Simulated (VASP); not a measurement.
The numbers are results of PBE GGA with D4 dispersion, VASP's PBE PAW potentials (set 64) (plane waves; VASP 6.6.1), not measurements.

A VASP calculation is set up with these files.

KPOINTS:
```
Automatic mesh
0
Gamma
19 19 10
0 0 0
```

File POSCAR:
```
Co
1
    1.2348546179    -2.1388311632     0.0000000000
    1.2348546179     2.1388311632     0.0000000000
    0.0000000000     0.0000000000     3.9882136675
Co
2
Direct
  0.3333330000   0.6666670000   0.2500000000
  0.6666670000   0.3333330000   0.7500000000
```

INCAR:
```
ALGO=Normal
EDIFF=1E-7
ENCUT=520
GGA=PE
ISIF=2
ISMEAR=-5
ISPIN=2
IVDW=13
LASPH=.TRUE.
LCHARG=.TRUE.
LMAXMIX=4
LORBIT=11
LREAL=.FALSE.
LWAVE=.FALSE.
MAGMOM=2*1.6
NEDOS=601
NELM=100
PREC=Accurate
SYSTEM=Co
```

POTCAR, in this order: Co (PBE.64 set). Program: vasp_std.

Task: Estimate the energy per atom (σ→0), cell moment, dispersion energy, band gap (on the k-mesh).

Result: 
```
Property                                                    Result
------------------------  ----------------------------------------
energy per atom (σ→0)                               -7.470 eV/atom
cell moment                                                3.14 μB
dispersion energy                                     -84.9 kJ/mol
band gap (on the k-mesh)  none (metal, semimetal or under 0.01 eV)
```

### OSZICAR
```
...
DAV:  12    -0.140603811776E+02    0.14111E-05   -0.37033E-06 18079   0.226E-02    0.149E-02
DAV:  13    -0.140603643758E+02    0.16802E-04   -0.23686E-06 19821   0.240E-02    0.969E-03
DAV:  14    -0.140603710646E+02   -0.66889E-05   -0.43191E-07 16907   0.778E-03    0.196E-03
DAV:  15    -0.140603735767E+02   -0.25121E-05   -0.32529E-08  8243   0.331E-03    0.150E-03
DAV:  16    -0.140603729192E+02    0.65750E-06   -0.73388E-09  7893   0.156E-03    0.541E-04
DAV:  17    -0.140603724274E+02    0.49188E-06   -0.17272E-09  7781   0.538E-04    0.527E-05
DAV:  18    -0.140603723856E+02    0.41740E-07   -0.54459E-10  7683   0.267E-04
   1 F= -.14940563E+02 E0= -.14940563E+02  d E =0.000000E+00  mag=     3.1411
```

The compound is Co in the hcp structure. It was relaxed first, which changed the volume by -5 %.
